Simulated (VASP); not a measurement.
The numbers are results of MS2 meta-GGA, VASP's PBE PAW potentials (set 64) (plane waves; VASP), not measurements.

Input for VASP

### KPOINTS
```
Automatic mesh
0
Gamma
13 13 13
0 0 0
```

### INCAR
```
# general
SYSTEM =NbC
PREC   =Accurate
ENCUT  =520
LREAL  =.FALSE.
LASPH  =.TRUE.

# electronic loop
EDIFF  =1E-6
NELM   =100
ALGO   =Normal
LMAXMIX=4
LMIXTAU=.TRUE.

# smearing
ISMEAR =1
SIGMA  =0.1

# functional
METAGGA=MS2

# ions
IBRION =2
NSW    =60
ISIF   =3
EDIFFG =-0.01

# output
LWAVE  =.FALSE.
LCHARG =.FALSE.
```

**POSCAR**
```
NbC
1.0
  0.0000000000   2.2350000000   2.2350000000
  2.2350000000   0.0000000000   2.2350000000
  2.2350000000   2.2350000000   0.0000000000
Nb C
1 1
Direct
  0.0000000000   0.0000000000   0.0000000000
  0.5000000000   0.5000000000   0.5000000000
```

POTCAR, in this order: Nb_sv C (PBE.64 set). Program: vasp_std.

Output

### OUTCAR
```
 ion  position               nearest neighbor table
   1  0.000  0.000  0.000-   2 2.23   2 2.23   2 2.23   2 2.23   2 2.23   2 2.23
   2  0.500  0.500  0.500-   1 2.23   1 2.23   1 2.23   1 2.23   1 2.23   1 2.23
  LATTYP: Found a face centered cubic cell.
 ALAT       =     4.4700000000
 Subroutine PRICEL returns:
 Original cell was already a primitive cell.
 Subroutine GETGRP returns: Found 48 space group operations
The static configuration has the point symmetry O_h .
The dynamic configuration has the point symmetry O_h .
 Subroutine INISYM returns: Found 48 space group operations
 Subroutine IBZKPT returns following result:
 Found     84 irreducible k-points:

 Following reciprocal coordinates:
            Coordinates               Weight
  0.000000  0.000000  0.000000      1.000000
  0.076923  0.000000  0.000000      8.000000
  0.153846  0.000000  0.000000      8.000000
  0.230769  0.000000  0.000000      8.000000
  0.307692  0.000000  0.000000      8.000000
  0.384615  0.000000  0.000000      8.000000
  0.461538  0.000000  0.000000      8.000000
  0.076923  0.076923  0.000000      6.000000
  0.153846  0.076923  0.000000     24.000000
  0.230769  0.076923  0.000000     24.000000
  0.307692  0.076923  0.000000     24.000000
  0.384615  0.076923  0.000000     24.000000
  0.461538  0.076923  0.000000     24.000000
 -0.461538  0.076923  0.000000     24.000000
 -0.384615  0.076923  0.000000     24.000000
 -0.307692  0.076923  0.000000     24.000000
 -0.230769  0.076923  0.000000     24.000000
 -0.153846  0.076923  0.000000     24.000000
 -0.076923  0.076923  0.000000     12.000000
  0.153846  0.153846  0.000000      6.000000
  0.230769  0.153846  0.000000     24.000000
  0.307692  0.153846  0.000000     24.000000
  0.384615  0.153846  0.000000     24.000000
  0.461538  0.153846  0.000000     24.000000
...
```

### OSZICAR
```
       N       E                     dE             d eps       ncg     rms          rms(c)
DAV:   1     0.116630120326E+03    0.11663E+03   -0.86738E+03  2024   0.134E+03
DAV:   2    -0.436044999095E+02   -0.16023E+03   -0.15268E+03  2372   0.483E+02
DAV:   3    -0.554305364845E+02   -0.11826E+02   -0.11335E+02  3664   0.947E+01
DAV:   4    -0.559712018687E+02   -0.54067E+00   -0.51757E+00  2736   0.166E+01
DAV:   5    -0.560147725740E+02   -0.43571E-01   -0.42853E-01  3160   0.429E+00    0.289E+01
DAV:   6    -0.187918886291E+02    0.37223E+02   -0.74792E+01  2684   0.762E+01    0.673E+00
DAV:   7    -0.239941591265E+02   -0.52023E+01   -0.19326E+01  2952   0.398E+01    0.866E+00
DAV:   8    -0.218485056317E+02    0.21457E+01   -0.21872E+00  2820   0.155E+01    0.555E+00
DAV:   9    -0.218359716610E+02    0.12534E-01   -0.86312E-01  3648   0.120E+01    0.167E+00
DAV:  10    -0.219382475581E+02   -0.10228E+00   -0.34040E-01  2664   0.712E+00    0.804E-01
DAV:  11    -0.219117410052E+02    0.26507E-01   -0.64117E-02  2260   0.321E+00    0.694E-01
DAV:  12    -0.219570819831E+02   -0.45341E-01   -0.26654E-02  3016   0.176E+00    0.285E-01
DAV:  13    -0.219851533932E+02   -0.28071E-01   -0.98272E-03  2132   0.141E+00    0.348E-01
DAV:  14    -0.219847753122E+02    0.37808E-03   -0.22695E-03  3508   0.507E-01    0.117E-01
DAV:  15    -0.219846463168E+02    0.12900E-03   -0.32445E-04  3280   0.193E-01    0.402E-02
DAV:  16    -0.219846081612E+02    0.38156E-04   -0.10116E-04  3240   0.122E-01    0.477E-02
DAV:  17    -0.219846822016E+02   -0.74040E-04   -0.93748E-05  2748   0.127E-01    0.117E-02
DAV:  18    -0.219846891163E+02   -0.69148E-05   -0.32385E-05  3988   0.481E-02    0.482E-03
DAV:  19    -0.219846901208E+02   -0.10045E-05   -0.50478E-07  1308   0.862E-03    0.396E-03
DAV:  20    -0.219846853247E+02    0.47961E-05   -0.49707E-07  1208   0.961E-03    0.594E-03
DAV:  21    -0.219846871399E+02   -0.18151E-05   -0.91754E-07  1280   0.101E-02    0.603E-04
DAV:  22    -0.219846877521E+02   -0.61221E-06   -0.36439E-07  1140   0.666E-03
   1 F= -.21984688E+02 E0= -.21984735E+02  d E =-.219847E+02
       N       E                     dE             d eps       ncg     rms          rms(c)
DAV:   1    -0.219916801892E+02   -0.69930E-02   -0.34716E-01  2176   0.931E+00    0.768E-01
DAV:   2    -0.219849757680E+02    0.67044E-02   -0.31529E-02  2404   0.272E+00    0.314E-01
DAV:   3    -0.219832359665E+02    0.17398E-02   -0.92689E-03  3184   0.846E-01    0.537E-02
DAV:   4    -0.219837671365E+02   -0.53117E-03   -0.65839E-04  2812   0.417E-01    0.749E-02
DAV:   5    -0.219839212202E+02   -0.15408E-03   -0.39406E-04  3048   0.142E-01    0.462E-02
DAV:   6    -0.219839503547E+02   -0.29134E-04   -0.17911E-04  3184   0.193E-01    0.165E-02
DAV:   7    -0.219839913251E+02   -0.40970E-04   -0.32712E-05  2780   0.596E-02    0.895E-03
DAV:   8    -0.219839953596E+02   -0.40345E-05   -0.74991E-06  2356   0.349E-02    0.285E-03
DAV:   9    -0.219839936895E+02    0.16701E-05   -0.10470E-06  1388   0.152E-02    0.115E-03
DAV:  10    -0.219839949178E+02   -0.12283E-05   -0.41745E-07  1164   0.110E-02    0.184E-03
DAV:  11    -0.219839947571E+02    0.16066E-06   -0.69205E-08  1088   0.400E-03
   2 F= -.21983995E+02 E0= -.21984047E+02  d E =0.692995E-03
       N       E                     dE             d eps       ncg     rms          rms(c)
DAV:   1    -0.219883778661E+02   -0.43829E-02   -0.16357E-01  2184   0.638E+00    0.522E-01
DAV:   2    -0.219852912977E+02    0.30866E-02   -0.15380E-02  2440   0.188E+00    0.217E-01
DAV:   3    -0.219845064032E+02    0.78489E-03   -0.45602E-03  3088   0.576E-01    0.352E-02
DAV:   4    -0.219847638044E+02   -0.25740E-03   -0.34210E-04  2844   0.297E-01    0.501E-02
DAV:   5    -0.219848303177E+02   -0.66513E-04   -0.19314E-04  3164   0.101E-01    0.308E-02
DAV:   6    -0.219848461770E+02   -0.15859E-04   -0.84598E-05  2924   0.145E-01    0.137E-02
DAV:   7    -0.219848647720E+02   -0.18595E-04   -0.15105E-05  2684   0.397E-02    0.110E-02
DAV:   8    -0.219848672777E+02   -0.25057E-05   -0.36571E-06  2520   0.234E-02    0.432E-03
DAV:   9    -0.219848678395E+02   -0.56179E-06   -0.91500E-07  1212   0.171E-02
   3 F= -.21984868E+02 E0= -.21984917E+02  d E =-.180087E-03
```

**OUTCAR**
```
------------------------ aborting loop because EDIFF is reached ----------------------------------------
  FORCE on cell =-STRESS in cart. coord.  units (eV):
  Direction    XX          YY          ZZ          XY          YZ          ZX
  --------------------------------------------------------------------------------------
  Total        0.0005594      0.0005594      0.0005594      0.0000000     -0.0000000      0.0000000
  in kB        0.0402552      0.0402552      0.0402552      0.0000000     -0.0000000      0.0000000
  external PRESSURE =       0.0402552 kB  Pullay stress =       0.0000000 kB
  volume of cell :       22.26
      direct lattice vectors                 reciprocal lattice vectors
    -0.000000000  2.232868415  2.232868415    -0.223927213  0.223927213  0.223927213
     2.232868415 -0.000000000  2.232868415     0.223927213 -0.223927213  0.223927213
     2.232868415  2.232868415  0.000000000     0.223927213  0.223927213 -0.223927213
 POSITION                                       TOTAL-FORCE (eV/Angst)
 -----------------------------------------------------------------------------------
      0.00000      0.00000      0.00000         0.000000      0.000000      0.000000
      2.23287      2.23287      2.23287        -0.000000      0.000000     -0.000000
 -----------------------------------------------------------------------------------
    total drift:                                0.000000     -0.000000     -0.000000
  FREE ENERGIE OF THE ION-ELECTRON SYSTEM (eV)
  ---------------------------------------------------
  free  energy   TOTEN  =       -21.9848678395 eV

  energy  without entropy=      -21.9850161785  energy(sigma->0) =      -21.98491729

 reached required accuracy - stopping structural energy minimisation
```
(Selected blocks of OUTCAR.)

**CONTCAR**
```
NbC
   1.00000000000000
    -0.0000000000000000    2.2328684145126654    2.2328684145126654
     2.2328684145126654   -0.0000000000000000    2.2328684145126654
     2.2328684145126654    2.2328684145126654    0.0000000000000000
  Nb              C
     1     1
Direct
     0.0000000000000000    0.0000000000000000    0.0000000000000000
     0.5000000000000000    0.5000000000000000    0.5000000000000000
```

The compound is NbC in the rock salt structure. This run relaxes it. Symmetry was kept, so distortions that lower it aren't found. The electron count is odd and the run is not spin-polarised, which forces a metal.
